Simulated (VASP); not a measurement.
These are r2SCAN meta-GGA, VASP's PBE PAW potentials (set 64) (plane waves; VASP) values and carry that method's errors.

VASP input:

**INCAR**
```
# general
SYSTEM =Dy
PREC   =Accurate
ENCUT  =400
LREAL  =.False.
LASPH  =.True.

# electronic loop
EDIFF  =1E-6
NELM   =100
ALGO   =Normal
LMAXMIX=6
LMIXTAU=.True.

# smearing
ISMEAR =1
SIGMA  =0.1

# functional
METAGGA=R2SCAN

# ions
IBRION =2
NSW    =60
ISIF   =3
EDIFFG =-0.01

# output
LWAVE  =.False.
LCHARG =.False.
```

### POSCAR
```
Dy
1
   -2.0035634569     2.0035634569     2.0035634569
    2.0035634569    -2.0035634569     2.0035634569
    2.0035634569     2.0035634569    -2.0035634569
Dy
1
Direct
  0.0000000000   0.0000000000   0.0000000000
```

### KPOINTS
```
kpoints
0
gamma
 12 12 12
```

POTCAR, in this order: Dy_3 (PBE.64 set). Program: vasp_std.

Output

OSZICAR:
```
       N       E                     dE             d eps       ncg     rms          rms(c)
DAV:   1    -0.241829467197E+02   -0.24183E+02   -0.41770E+03  1152   0.786E+02
DAV:   2    -0.327499579539E+02   -0.85670E+01   -0.84603E+01  1536   0.101E+02
DAV:   3    -0.329941747629E+02   -0.24422E+00   -0.22986E+00  1720   0.107E+01
DAV:   4    -0.329952904782E+02   -0.11157E-02   -0.11608E-02  1664   0.755E-01
DAV:   5    -0.329952928995E+02   -0.24213E-05   -0.24213E-05  1680   0.275E-02    0.207E+01
DAV:   6    -0.316796072649E+02    0.13157E+01   -0.45607E-01  1152   0.707E+00    0.110E+01
DAV:   7    -0.319415587917E+02   -0.26195E+00   -0.21619E-01  1152   0.565E+00    0.200E+00
DAV:   8    -0.317263440556E+02    0.21521E+00   -0.19574E-01  1184   0.488E+00    0.592E-01
DAV:   9    -0.318543688819E+02   -0.12802E+00   -0.32717E-02  1496   0.202E+00    0.193E-01
DAV:  10    -0.318554000634E+02   -0.10312E-02   -0.34279E-04  1656   0.178E-01    0.200E-01
DAV:  11    -0.318553819491E+02    0.18114E-04   -0.14460E-06  1648   0.933E-03    0.197E-01
DAV:  12    -0.318572233151E+02   -0.18414E-02   -0.93262E-04  1184   0.380E-01    0.759E-02
DAV:  13    -0.318570907975E+02    0.13252E-03   -0.10367E-04  1288   0.144E-01    0.722E-02
DAV:  14    -0.318562703979E+02    0.82040E-03   -0.13819E-04  1184   0.114E-01    0.630E-02
DAV:  15    -0.318561797695E+02    0.90628E-04   -0.18214E-05  1424   0.623E-02    0.805E-02
DAV:  16    -0.318561664310E+02    0.13338E-04   -0.93316E-06  1368   0.343E-02    0.381E-02
DAV:  17    -0.318561421787E+02    0.24252E-04   -0.55452E-06  1200   0.334E-02    0.188E-02
DAV:  18    -0.318561423958E+02   -0.21714E-06   -0.20960E-06  1592   0.123E-02
   1 F= -.31856142E+02 E0= -.31856752E+02  d E =-.318561E+02
```

File OUTCAR:
```
------------------------ aborting loop because EDIFF is reached ----------------------------------------
  FORCE on cell =-STRESS in cart. coord.  units (eV):
  Direction    XX          YY          ZZ          XY          YZ          ZX
  --------------------------------------------------------------------------------------
  Total       -0.0015697     -0.0015697     -0.0015697     -0.0000000     -0.0000000      0.0000000
  in kB       -0.0781734     -0.0781734     -0.0781734     -0.0000000     -0.0000000      0.0000000
  external PRESSURE =      -0.0781734 kB  Pullay stress =       0.0000000 kB
  volume of cell :       32.17
      direct lattice vectors                 reciprocal lattice vectors
    -2.003563457  2.003563457  2.003563457     0.000000000  0.249555360  0.249555360
     2.003563457 -2.003563457  2.003563457     0.249555360  0.000000000  0.249555360
     2.003563457  2.003563457 -2.003563457     0.249555360  0.249555360  0.000000000
 POSITION                                       TOTAL-FORCE (eV/Angst)
 -----------------------------------------------------------------------------------
      0.00000      0.00000      0.00000        -0.000000     -0.000000      0.000000
 -----------------------------------------------------------------------------------
    total drift:                                0.000000      0.000000      0.000000
  FREE ENERGIE OF THE ION-ELECTRON SYSTEM (eV)
  ---------------------------------------------------
  free  energy   TOTEN  =       -31.8561423958 eV

  energy  without entropy=      -31.8579724306  energy(sigma->0) =      -31.85675241

 reached required accuracy - stopping structural energy minimisation
```
(Selected blocks of OUTCAR.)

File OUTCAR:
```
 val. band max:        3.1756127397   @ k =   0.1667   0.1667   0.1667

 cond. band min:       3.2279493399   @ k =   0.3333   0.2500   0.0833


 Fermi energy:         3.1972051953

 k-point     1 :       0.0000    0.0000    0.0000
  band No.  band energies     occupation
      1     -20.9184      2.00000
      2     -20.9184      2.00000
      3     -20.9184      2.00000
      4      -2.2787      2.00000
      5       5.2165      0.00000
      6       5.2165      0.00000
      7       5.2165      0.00000
      8       7.2921      0.00000

 k-point     2 :       0.0833    0.0000    0.0000
  band No.  band energies     occupation
      1     -20.9645      2.00000
      2     -20.9323      2.00000
      3     -20.9188      2.00000
      4      -2.0729      2.00000
      5       5.0552     -0.00000
      6       5.1296     -0.00000
      7       5.4185      0.00000
      8       7.0515      0.00000

 k-point     3 :       0.1667    0.0000    0.0000
  band No.  band energies     occupation
      1     -21.0880      2.00000
      2     -20.9700      2.00000
      3     -20.9197      2.00000
      4      -1.4921      2.00000
      5       4.6596     -0.00000
      6       4.7370     -0.00000
      7       6.0126      0.00000
      8       6.8149      0.00000

 k-point     4 :       0.2500    0.0000    0.0000
  band No.  band energies     occupation
      1     -21.2515      2.00000
      2     -21.0210      2.00000
      3     -20.9209      2.00000
      4      -0.6556      2.00000
      5       4.1304     -0.00000
      6       4.1971     -0.00000
      7       6.9449      0.00000
      8       6.9601      0.00000

 k-point     5 :       0.3333    0.0000    0.0000
  band No.  band energies     occupation
      1     -21.4093      2.00000
      2     -21.0714      2.00000
      3     -20.9222      2.00000
      4       0.1960      2.00000
      5       3.7460     -0.00000
      6       3.7975     -0.00000
      7       7.2021      0.00000
...
```

The 4f electrons are frozen in the core of the lanthanide potential, so 4f levels and their magnetism are missing. The crystal is a metal: the "val. band max" and "cond. band min" in OUTCAR are only the mesh's nearest levels below and above the Fermi energy, not the edges of a gap.

The structure was generated: Dy was put into the bcc type (Im-3m), which need not be its known phase. It was relaxed first. The start is the result of an earlier pass.
